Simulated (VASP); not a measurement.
Input:

```yaml
crystal:
  lattice:
    - [4.42761, 0.00000, 0.00000]
    - [-2.21381, 3.83442, 0.00000]
    - [0.00000, 0.00000, 7.60520]
  atoms:
    - { symbol: Ba, position: [0.00000, 0.00000, 0.00000] }
    - { symbol: Cd, position: [0.66667, 0.33333, 0.36958] }
    - { symbol: Cd, position: [0.33333, 0.66667, 0.63042] }
    - { symbol: P, position: [0.66667, 0.33333, 0.73195] }
    - { symbol: P, position: [0.33333, 0.66667, 0.26805] }
```

Method: r2SCAN meta-GGA, VASP's PBE PAW potentials (set 64) (plane waves; VASP). Settings: 400 eV cut-off, 7×7×4 Γ-centred mesh, tetrahedra with Blöchl corrections, potentials Ba_sv Cd P.

Unless said otherwise, spin-orbit coupling is left out, though it shifts the bands of the heavy elements here.

Task: Tabulate the total density of states (states/eV per cell) against energy (eV; zero at the valence-band maximum or, without a gap, the Fermi level).

Result: 
(E (eV), DOS (states/eV)): (-9.98, 0.00); (-9.56, 0.00); (-9.25, 0.00); (-8.84, 33.1); (-8.53, 31.0); (-8.11, 3.51); (-7.70, 9.22); (-7.39, 0.00); (-6.97, 0.00); (-6.66, 0.00); (-6.24, 0.00); (-5.93, 0.00); (-5.52, 0.00); (-5.10, 0.00); (-4.79, 0.00); (-4.38, 1.87); (-4.06, 4.79); (-3.65, 1.87); (-3.23, 0.60); (-2.92, 0.90); (-2.51, 1.50); (-2.20, 3.30); (-1.78, 2.67); (-1.37, 4.24); (-1.06, 5.04); (-0.64, 2.34); (-0.33, 0.76); (0.09, 0.00); (0.50, 0.00); (0.81, 0.00); (1.23, 0.06); (1.54, 1.14); (1.95, 2.77); (2.26, 1.85); (2.68, 2.57)The table stops below about 3 eV, since only four empty bands were computed and the density of states higher up would lack the bands above them.
Within 2 eV below the valence-band maximum the largest weight inside VASP's projection spheres is P p.

The structure comes from a computed database's BaCd2P2 entry (P-3m1); how it stands against other phases isn't given here. It was relaxed first.
